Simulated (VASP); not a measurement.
Calculation: PBE GGA, VASP's PBE PAW potentials (set 64) (plane waves; VASP).

Input for VASP

### INCAR
```
LMAXMIX=4
LASPH=.TRUE.   # aspherical one-centre terms
LWAVE=.FALSE.
SYSTEM=MgSe
PREC=Accurate
ENCUT=400   # plane-wave cut-off (eV)
EDIFF=1E-6
ISIF=2   # forces and stress, cell fixed
ALGO=Normal   # blocked Davidson
LCHARG=.FALSE.
ISMEAR=0   # Gaussian
NELM=100
GGA=PE   # PBE
NBANDS=9
LREAL=.FALSE.   # projection in real space or not
SIGMA=0.05
```

File POSCAR:
```
MgSe
1
    4.2214700000     0.0000000000     0.0000000000
   -2.1107350000     3.6559000000     0.0000000000
    0.0000000000     0.0000000000     6.8167200000
Mg Se
2 2
Direct
  0.6666670000   0.3333330000   0.4983100000
  0.3333330000   0.6666670000   0.9983100000
  0.6666670000   0.3333330000   0.8766900000
  0.3333330000   0.6666670000   0.3766900000
```

File KPOINTS:
```
Regular mesh
0
Gamma
 6 6 3
0 0 0
```

POTCAR, in this order: Mg Se (PBE.64 set). Program: vasp_std.

The resulting files:

File OSZICAR:
```
       N       E                     dE             d eps       ncg     rms          rms(c)
DAV:   1     0.667267553786E+02    0.66727E+02   -0.52622E+03   252   0.114E+03
DAV:   2    -0.118806592736E+02   -0.78607E+02   -0.76552E+02   449   0.173E+02
DAV:   3    -0.156941274643E+02   -0.38135E+01   -0.38099E+01   280   0.531E+01
DAV:   4    -0.157426399385E+02   -0.48512E-01   -0.48449E-01   277   0.675E+00
DAV:   5    -0.157436260588E+02   -0.98612E-03   -0.98578E-03   281   0.938E-01    0.424E+00
DAV:   6    -0.151067525374E+02    0.63687E+00   -0.14353E+00   265   0.708E+00    0.274E+00
DAV:   7    -0.150379612934E+02    0.68791E-01   -0.49670E-01   274   0.428E+00    0.135E+00
DAV:   8    -0.150490586561E+02   -0.11097E-01   -0.16715E-02   259   0.121E+00    0.178E-01
DAV:   9    -0.150493268995E+02   -0.26824E-03   -0.22520E-04   277   0.137E-01    0.132E-01
DAV:  10    -0.150501218244E+02   -0.79492E-03   -0.14386E-03   258   0.331E-01    0.526E-02
DAV:  11    -0.150501017851E+02    0.20039E-04   -0.12010E-04   276   0.679E-02    0.605E-03
DAV:  12    -0.150501082205E+02   -0.64354E-05   -0.11936E-05   263   0.277E-02    0.579E-03
DAV:  13    -0.150501080765E+02    0.14394E-06   -0.16048E-06   163   0.920E-03
   1 F= -.15050108E+02 E0= -.15050108E+02  d E =-.886710E-14
```

File OUTCAR:
```
------------------------ aborting loop because EDIFF is reached ----------------------------------------
  FORCE on cell =-STRESS in cart. coord.  units (eV):
  Direction    XX          YY          ZZ          XY          YZ          ZX
  --------------------------------------------------------------------------------------
  Total        0.7064445      0.7064444      0.6903003      0.0000000      0.0000000     -0.0000000
  in kB       10.7585856     10.7585841     10.5127223      0.0000000      0.0000000     -0.0000000
  external PRESSURE =      10.6766306 kB  Pullay stress =       0.0000000 kB
  volume of cell :      105.20
      direct lattice vectors                 reciprocal lattice vectors
     4.221470000  0.000000000  0.000000000     0.236884308  0.136765229  0.000000000
    -2.110735000  3.655900000  0.000000000     0.000000000  0.273530458  0.000000000
     0.000000000  0.000000000  6.816720000     0.000000000  0.000000000  0.146698119
 POSITION                                       TOTAL-FORCE (eV/Angst)
 -----------------------------------------------------------------------------------
      2.11074      1.21863      3.39684        -0.000000     -0.000000     -0.009954
     -0.00000      2.43727      6.80520        -0.000000     -0.000000     -0.009954
      2.11074      1.21863      5.97615        -0.000000      0.000000      0.009954
     -0.00000      2.43727      2.56779         0.000000     -0.000000      0.009954
 -----------------------------------------------------------------------------------
    total drift:                               -0.000749      0.000432      0.000101
  FREE ENERGIE OF THE ION-ELECTRON SYSTEM (eV)
  ---------------------------------------------------
  free  energy   TOTEN  =       -15.0501080765 eV

  energy  without entropy=      -15.0501080765  energy(sigma->0) =      -15.05010808
```
(Selected blocks of OUTCAR.)

The structure comes from a computed database's MgSe entry (P6_3mc); how it stands against other phases isn't given here. The cell was not relaxed at this level. The run is one of a series of settings (NBANDS = 9 against the base run), some of them coarse on purpose.
